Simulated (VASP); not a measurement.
# From one sheet to two: 1T-CdCl2 monolayer, part 2 of 9

What are the lattice, gap and band positions of 1T-CdCl2 monolayer, and what does a second sheet change?

VASP 6.6.1, plane waves and PAW; the level of theory is named at each step.

So far: Set-up; Relaxing the monolayer.

## (2) Relaxing the monolayer (continued)

Level of this step: r2SCAN with rVV10; plane waves and PAW (Cd, Cl) (VASP).

The steps of the relaxation:

| step | energy less that of the first step (eV) | largest force (eV/Å) | pressure (GPa) | volume (Å³) |
| --- | --- | --- | --- | --- |
| 1 | 0.0000 | 0.4919 | -0.94 | 289.79 |
| 2 | -0.0586 | 0.1442 | -0.23 | 277.12 |
| 3 | -0.0609 | 0.0572 | -0.05 | 274.40 |
| 4 | -0.0609 | 0.0475 | -0.03 | 274.10 |
| 5 | -0.0611 | 0.0421 | -0.03 | 274.40 |
| 6 | -0.0618 | 0.0212 | -0.02 | 275.31 |
| 7 | -0.0620 | 0.0239 | 0.00 | 277.14 |
| 8 | -0.0621 | 0.0099 | -0.01 | 276.56 |

| cell as run | before | after | change |
| --- | --- | --- | --- |
| a (Å) | 3.900 | 3.810 | -2.3 % |
| b (Å) | 3.900 | 3.810 | -2.3 % |

The atoms that moved most (Å, along periodic axes as changes of fractional coordinates times the final cell, across vacuum about the mean position):

| atom | dx | dy | dz | length |
| --- | --- | --- | --- | --- |
| Cl2 | 0.000 | 0.000 | 0.042 | 0.042 |
| Cl3 | 0.000 | 0.000 | -0.042 | 0.042 |

The relaxed structure:

```xyz
3
Lattice="3.8099 0.0000 0.0000 -1.9050 3.2995 0.0000 0.0000 0.0000 22.0000" Properties=species:S:1:pos:R:3
Cd    0.0000    0.0000   11.0000
Cl    0.0000    2.1997    9.5419
Cl    1.9050    1.0998   12.4581
```

This step gave:

| Property | Result |
| --- | --- |
| electronic cycles | 71 |
| electrons | 26 |
| free energy (TOTEN) | -35.26 eV |
| Fermi energy | -6.154 eV |
| metallic | no |
| dipole moment | 0, 0, 0 e·Å |
| gap on the k-mesh | 4.666 eV |
| least direct gap on the k-mesh | 4.666 eV |

The run ended after 8 ionic steps, 0.062 eV below its first step, once forces and stress met EDIFFG = -0.015.

## (3) A second relaxation

The plane waves were chosen for the start cell, so the relaxation is repeated from its end.

Contents of INCAR:

```
SYSTEM = CdCl2
PREC = Normal
ENCUT = 360
EDIFF = 1E-06
NELM = 120
ISMEAR = 0
SIGMA = 0.03
LREAL = .FALSE.
ALGO = Normal
METAGGA = R2SCAN
LUSE_VDW = .TRUE.
IVDW_NL = 2
BPARAM = 11.95
CPARAM = 0.0093
LASPH = .TRUE.
NBANDS = 19
LORBIT = 11
LWAVE = .FALSE.
LCHARG = .FALSE.
KPAR = 4
IBRION = 2
NSW = 30
ISIF = 3
EDIFFG = -0.015
POTIM = 0.4
IDIPOL = 3
LDIPOL = .TRUE.
DIPOL = 0.5 0.5 0.5
LATTICE_CONSTRAINTS = .TRUE. .TRUE. .FALSE.
```

Contents of POSCAR:

```
CdCl2
1.0
    3.8099482880      0.0000000000      0.0000000000
   -1.9049741440      3.2995120046      0.0000000000
    0.0000000000      0.0000000000     22.0000000000
Cd Cl
1 2
Direct
    0.0000000000      0.0000000000      0.5000000000
    0.3333333333      0.6666666667      0.4337204717
    0.6666666667      0.3333333333      0.5662795283
```

Contents of KPOINTS:

```
Automatic mesh
0
Gamma
9 9 1
0 0 0
```

PAW data sets: Cd and Cl (PBE family, release 64).

Run with:

```sh
$ mpirun -np 4 vasp_std
```

The program printed:

```text
[banner, memory and clock lines left out]
running    4 mpi-ranks, on    1 nodes
 distrk:  each k-point on    1 cores,    4 groups
 distr:  one band on    1 cores,    1 groups

 POSCAR found type information on POSCAR CdCl
 POSCAR found :  2 types and       3 ions
 [... a notice as in an earlier step ...]

 [... a notice as in an earlier step ...]

 LDA part: xc-table for (None), standard interpolation
 POSCAR, INCAR and KPOINTS ok, starting setup
 FFT: planning ... GRIDC
 FFT: planning ... GRID_SOFT
 FFT: planning ... GRID
 WAVECAR not read
 entering main loop
       N       E                     dE             d eps       ncg     rms          rms(c)
Total rVV10 correction in eV:      0.9014941    29.2352226
Total rVV10 correction in eV:      0.9014941    29.2352226
Total rVV10 correction in eV:      0.9014941    29.2352226
Total rVV10 correction in eV:      0.9014941    29.2352226
DAV:   1     0.165881056178E+03    0.16588E+03   -0.79082E+03   456   0.756E+02
DAV:   2    -0.207308282704E+02   -0.18661E+03   -0.18177E+03   656   0.220E+02
DAV:   3    -0.421677012678E+02   -0.21437E+02   -0.21382E+02   518   0.841E+01
DAV:   4    -0.425668768494E+02   -0.39918E+00   -0.39879E+00   607   0.121E+01
DAV:   5    -0.425717872108E+02   -0.49104E-02   -0.49100E-02   580   0.135E+00    0.783E+00
Total rVV10 correction in eV:      0.9095235    29.2386554
Total rVV10 correction in eV:      0.9095235    29.2386554
Total rVV10 correction in eV:      0.9095235    29.2386554
Total rVV10 correction in eV:      0.9095235    29.2386554
DAV:   6    -0.352808365434E+02    0.72910E+01   -0.40976E+00   564   0.286E+01    0.917E+00
Total rVV10 correction in eV:      0.9104613    29.2398937
Total rVV10 correction in eV:      0.9104613    29.2398937
Total rVV10 correction in eV:      0.9104613    29.2398937
Total rVV10 correction in eV:      0.9104613    29.2398937
DAV:   7    -0.352669698029E+02    0.13867E-01   -0.27095E-01   621   0.430E+00    0.847E+00
Total rVV10 correction in eV:      0.9166628    29.2413495
Total rVV10 correction in eV:      0.9166628    29.2413495
Total rVV10 correction in eV:      0.9166628    29.2413495
Total rVV10 correction in eV:      0.9166628    29.2413495
DAV:   8    -0.352726619406E+02   -0.56921E-02   -0.10094E-01   619   0.387E+00    0.453E+00
Total rVV10 correction in eV:      0.9264246    29.2437176
Total rVV10 correction in eV:      0.9264246    29.2437176
Total rVV10 correction in eV:      0.9264246    29.2437176
Total rVV10 correction in eV:      0.9264246    29.2437176
DAV:   9    -0.352536627103E+02    0.18999E-01   -0.14547E-01   605   0.314E+00    0.164E+00
Total rVV10 correction in eV:      0.9264608    29.2431796
Total rVV10 correction in eV:      0.9264608    29.2431796
Total rVV10 correction in eV:      0.9264608    29.2431796
Total rVV10 correction in eV:      0.9264608    29.2431796
DAV:  10    -0.352512463386E+02    0.24164E-02   -0.63357E-03   633   0.707E-01    0.131E+00
Total rVV10 correction in eV:      0.9245235    29.2416013
Total rVV10 correction in eV:      0.9245235    29.2416013
Total rVV10 correction in eV:      0.9245235    29.2416013
Total rVV10 correction in eV:      0.9245235    29.2416013
DAV:  11    -0.352502466765E+02    0.99966E-03   -0.86341E-03   477   0.115E+00    0.728E-01
Total rVV10 correction in eV:      0.9240273    29.2406843
Total rVV10 correction in eV:      0.9240273    29.2406843
Total rVV10 correction in eV:      0.9240273    29.2406843
Total rVV10 correction in eV:      0.9240273    29.2406843
DAV:  12    -0.352506015144E+02   -0.35484E-03   -0.20358E-03   592   0.360E-01    0.371E-01
Total rVV10 correction in eV:      0.9237983    29.2400207
Total rVV10 correction in eV:      0.9237983    29.2400207
Total rVV10 correction in eV:      0.9237983    29.2400207
Total rVV10 correction in eV:      0.9237983    29.2400207
DAV:  13    -0.352509552405E+02   -0.35373E-03   -0.29866E-04   527   0.142E-01    0.200E-01
Total rVV10 correction in eV:      0.9235740    29.2389200
Total rVV10 correction in eV:      0.9235740    29.2389200
Total rVV10 correction in eV:      0.9235740    29.2389200
Total rVV10 correction in eV:      0.9235740    29.2389200
DAV:  14    -0.352514814292E+02   -0.52619E-03   -0.39480E-04   573   0.153E-01    0.460E-02
Total rVV10 correction in eV:      0.9234415    29.2379093
Total rVV10 correction in eV:      0.9234415    29.2379093
Total rVV10 correction in eV:      0.9234415    29.2379093
Total rVV10 correction in eV:      0.9234415    29.2379093
DAV:  15    -0.352517545780E+02   -0.27315E-03   -0.12697E-04   581   0.876E-02    0.334E-02
Total rVV10 correction in eV:      0.9233830    29.2368195
Total rVV10 correction in eV:      0.9233830    29.2368195
Total rVV10 correction in eV:      0.9233830    29.2368195
Total rVV10 correction in eV:      0.9233830    29.2368195
DAV:  16    -0.352520142666E+02   -0.25969E-03   -0.69612E-05   557   0.737E-02    0.423E-02
Total rVV10 correction in eV:      0.9233700    29.2361132
Total rVV10 correction in eV:      0.9233700    29.2361132
Total rVV10 correction in eV:      0.9233700    29.2361132
Total rVV10 correction in eV:      0.9233700    29.2361132
DAV:  17    -0.352521543009E+02   -0.14003E-03   -0.27831E-05   609   0.400E-02    0.457E-02
Total rVV10 correction in eV:      0.9234144    29.2356907
Total rVV10 correction in eV:      0.9234144    29.2356907
Total rVV10 correction in eV:      0.9234144    29.2356907
Total rVV10 correction in eV:      0.9234144    29.2356907
DAV:  18    -0.352522207910E+02   -0.66490E-04   -0.86474E-06   548   0.208E-02    0.202E-02
Total rVV10 correction in eV:      0.9234808    29.2353282
Total rVV10 correction in eV:      0.9234808    29.2353282
Total rVV10 correction in eV:      0.9234808    29.2353282
Total rVV10 correction in eV:      0.9234808    29.2353282
DAV:  19    -0.352522534829E+02   -0.32692E-04   -0.85012E-06   562   0.280E-02    0.120E-03
Total rVV10 correction in eV:      0.9234915    29.2352745
Total rVV10 correction in eV:      0.9234915    29.2352745
Total rVV10 correction in eV:      0.9234915    29.2352745
Total rVV10 correction in eV:      0.9234915    29.2352745
DAV:  20    -0.352522551331E+02   -0.16503E-05   -0.11690E-06   433   0.117E-02    0.253E-03
Total rVV10 correction in eV:      0.9234940    29.2352306
Total rVV10 correction in eV:      0.9234940    29.2352306
Total rVV10 correction in eV:      0.9234940    29.2352306
Total rVV10 correction in eV:      0.9234940    29.2352306
DAV:  21    -0.352522588230E+02   -0.36899E-05   -0.51699E-07   405   0.816E-03    0.192E-03
Total rVV10 correction in eV:      0.9234951    29.2352021
Total rVV10 correction in eV:      0.9234951    29.2352021
Total rVV10 correction in eV:      0.9234951    29.2352021
Total rVV10 correction in eV:      0.9234951    29.2352021
DAV:  22    -0.352522604364E+02   -0.16134E-05   -0.17958E-07   442   0.465E-03    0.144E-03
Total rVV10 correction in eV:      0.9234931    29.2351905
Total rVV10 correction in eV:      0.9234931    29.2351905
Total rVV10 correction in eV:      0.9234931    29.2351905
Total rVV10 correction in eV:      0.9234931    29.2351905
DAV:  23    -0.352522630766E+02   -0.26402E-05   -0.18123E-07   424   0.485E-03    0.757E-04
Total rVV10 correction in eV:      0.9234940    29.2351864
Total rVV10 correction in eV:      0.9234940    29.2351864
Total rVV10 correction in eV:      0.9234940    29.2351864
Total rVV10 correction in eV:      0.9234940    29.2351864
DAV:  24    -0.352522614694E+02    0.16072E-05   -0.80231E-08   402   0.308E-03    0.451E-04
Total rVV10 correction in eV:      0.9234930    29.2351861
Total rVV10 correction in eV:      0.9234930    29.2351861
Total rVV10 correction in eV:      0.9234930    29.2351861
Total rVV10 correction in eV:      0.9234930    29.2351861
DAV:  25    -0.352522624453E+02   -0.97587E-06   -0.32076E-08   442   0.200E-03
Total rVV10 correction in eV:      0.9234929    29.2351875
Total rVV10 correction in eV:      0.9234929    29.2351875
Total rVV10 correction in eV:      0.9234929    29.2351875
Total rVV10 correction in eV:      0.9234929    29.2351875
Total rVV10 correction in eV:      0.9234929    29.2351865
Total rVV10 correction in eV:      0.9234929    29.2351865
Total rVV10 correction in eV:      0.9234929    29.2351865
Total rVV10 correction in eV:      0.9234929    29.2351865
   1 F= -.35252262E+02 E0= -.35252262E+02  d E =-.352523E+02
 curvature:   0.00 expect dE= 0.000E+00 dE for cont linesearch  0.000E+00
 trial: gam= 0.00000 g(F)=  0.631E-05 g(S)=  0.718E-04 ort = 0.000E+00 (trialstep = 0.100E+01)
 search vector abs. value=  0.781E-04
 bond charge predicted
       N       E                     dE             d eps       ncg     rms          rms(c)
Total rVV10 correction in eV:      0.9235290    29.2351865
Total rVV10 correction in eV:      0.9235290    29.2351865
Total rVV10 correction in eV:      0.9235290    29.2351865
Total rVV10 correction in eV:      0.9235290    29.2351865
DAV:   1    -0.352526750572E+02   -0.41359E-03   -0.11471E-02   501   0.995E-01    0.149E-01
Total rVV10 correction in eV:      0.9237967    29.2351885
Total rVV10 correction in eV:      0.9237967    29.2351885
Total rVV10 correction in eV:      0.9237967    29.2351885
Total rVV10 correction in eV:      0.9237967    29.2351885
DAV:   2    -0.352523570132E+02    0.31804E-03   -0.85691E-04   470   0.322E-01    0.583E-02
Total rVV10 correction in eV:      0.9238806    29.2351859
Total rVV10 correction in eV:      0.9238806    29.2351859
Total rVV10 correction in eV:      0.9238806    29.2351859
Total rVV10 correction in eV:      0.9238806    29.2351859
DAV:   3    -0.352523191909E+02    0.37822E-04   -0.78887E-05   462   0.762E-02    0.463E-02
Total rVV10 correction in eV:      0.9239224    29.2351872
Total rVV10 correction in eV:      0.9239224    29.2351872
Total rVV10 correction in eV:      0.9239224    29.2351872
Total rVV10 correction in eV:      0.9239224    29.2351872
DAV:   4    -0.352523072923E+02    0.11899E-04   -0.19180E-05   462   0.377E-02    0.114E-02
Total rVV10 correction in eV:      0.9239291    29.2351888
Total rVV10 correction in eV:      0.9239291    29.2351888
Total rVV10 correction in eV:      0.9239291    29.2351888
Total rVV10 correction in eV:      0.9239291    29.2351888
DAV:   5    -0.352523067726E+02    0.51968E-06   -0.16521E-06   420   0.117E-02
Total rVV10 correction in eV:      0.9239309    29.2351878
Total rVV10 correction in eV:      0.9239309    29.2351878
Total rVV10 correction in eV:      0.9239309    29.2351878
Total rVV10 correction in eV:      0.9239309    29.2351878
Total rVV10 correction in eV:      0.9239299    29.2351896
Total rVV10 correction in eV:      0.9239299    29.2351896
Total rVV10 correction in eV:      0.9239299    29.2351896
Total rVV10 correction in eV:      0.9239299    29.2351896
   2 F= -.35252307E+02 E0= -.35252307E+02  d E =-.443273E-04
 trial-energy change:   -0.000044  1 .order   -0.000043   -0.000078   -0.000008
 step:   1.1191(harm=  1.1191)  dis= 0.00039  next Energy=   -35.252306 (dE=-0.437E-04)
 reached required accuracy - stopping structural energy minimisation
```

It took 2.2 min on 4 MPI ranks of Intel Xeon 6975P-C (Granite Rapids), shared host; peak memory 1.4 GiB.

From OUTCAR (step 3):

```text
  LATTYP: Found a hexagonal cell.
 ALAT       =     3.8099482880
 C/A-ratio  =     5.7743565889

The static configuration has the point symmetry D_3d.

 Found     12 irreducible k-points:

   ENCUT  =  360.0 eV  26.46 Ry    5.14 a.u.   5.89  5.89 34.04*2*pi/ulx,y,z

   NELECT =      26.0000    total number of electrons

 E-fermi :  -6.1566

 k-point     1 :       0.0000    0.0000    0.0000
  band No.  band energies     occupation
    ...
      9      -7.0364      2.00000
     10      -6.8622      2.00000
     11      -6.8622      2.00000
     12      -6.2966      2.00000
     13      -6.2966      2.00000
     14      -1.6378      0.00000
     15       0.6569      0.00000
     16       2.0703      0.00000
     17       2.1734      0.00000
     18       2.6847      0.00000
    ...

 k-point     2 :       0.1111   -0.0000    0.0000
  band No.  band energies     occupation
    ...
      9      -7.1618      2.00000
     10      -6.9763      2.00000
     11      -6.9571      2.00000
     12      -6.5639      2.00000
     13      -6.3155      2.00000
     14      -1.3131      0.00000
     15       1.0861      0.00000
     16       2.2000      0.00000
     17       2.3287      0.00000
     18       2.7253      0.00000
    ...

  Total        0.0072741      0.0072741     -0.1520600      0.0000000      0.0000000      0.0000000
  in kB        0.0420833      0.0420833     -0.8797190      0.0000000      0.0000000      0.0000000
  external PRESSURE =      -0.2651841 kB  Pullay stress =       0.0000000 kB

  energy-cutoff  :      360.00
  volume of cell :      276.94
      direct lattice vectors                 reciprocal lattice vectors
     3.812537623 -0.000000000  0.000000000     0.262292494  0.151434642  0.000000000
    -1.906268811  3.301754434  0.000000000     0.000000000  0.302869284  0.000000000
     0.000000000  0.000000000 22.000000000     0.000000000  0.000000000  0.045454545

 POSITION                                       TOTAL-FORCE (eV/Angst)
 -----------------------------------------------------------------------------------
      0.00000      0.00000     11.00000         0.000000      0.000000      0.000000
     -0.00000      2.20117      9.54150         0.000000      0.000000      0.002257
      1.90627      1.10058     12.45850        -0.000000     -0.000000     -0.002257
 -----------------------------------------------------------------------------------
    total drift:                               -0.000000      0.000000      0.000000

  FREE ENERGIE OF THE ION-ELECTRON SYSTEM (eV)
  ---------------------------------------------------
  free  energy   TOTEN  =       -35.2523067726 eV

  energy  without entropy=      -35.2523067726  energy(sigma->0) =      -35.25230677

 vacuum level on the upper side and lower side of the slab         2.086         2.086

 total charge
# of ion       s       p       d       tot
------------------------------------------
    1        0.306   0.231   9.629  10.166
    2        1.608   3.538   0.000   5.147
    3        1.608   3.538   0.000   5.147
--------------------------------------------------
tot          3.522   7.308   9.629  20.459

[... 6 parts as in an earlier step ...]

[... 6 further parts left out ...]
```

CONTCAR:

```
CdCl2
   1.00000000000000
     3.8125376226640242   -0.0000000000000000    0.0000000000000000
    -1.9062688113320121    3.3017544341981218    0.0000000000000000
     0.0000000000000000    0.0000000000000000   22.0000000000000000
  Cd              Cl
     1     2
Direct
     0.0000000000000000    0.0000000000000000    0.5000000000000000
     0.3333333332999970    0.6666666667000030    0.4337046098164115
     0.6666666667000030    0.3333333332999970    0.5662953901835884
```

Little changed from the start: no atom moved by 0.005 Å and no cell edge by 0.1 %.

This step gave:

* electronic cycles: 30
* free energy (TOTEN): -35.25 eV
* Fermi energy: -6.157 eV
* gap on the k-mesh: 4.659 eV
* least direct gap on the k-mesh: 4.659 eV

The run ended after 2 ionic steps, 0.000 eV below its first step, once forces and stress met EDIFFG = -0.015.

[end of part 2 of 9]

[Lines on the potential files, build, host, timing and source positions are cut from VASP's logs without a mark.]

[Logs are printed without paths, hosts, clocks, repeated set-up lines and the standing remarks that a program may print on its own settings, such as how far it seeks lower states.]

[Hosts, paths, dates, database ids (printed as entryN), source tags and the programs' standing remarks are cut or masked in the printed files.]

[Runs that stopped without an error message from VASP are left out.]

[In band tables of VASP the shares of atoms and orbitals are scaled to a sum of 1 inside the atoms' spheres.]
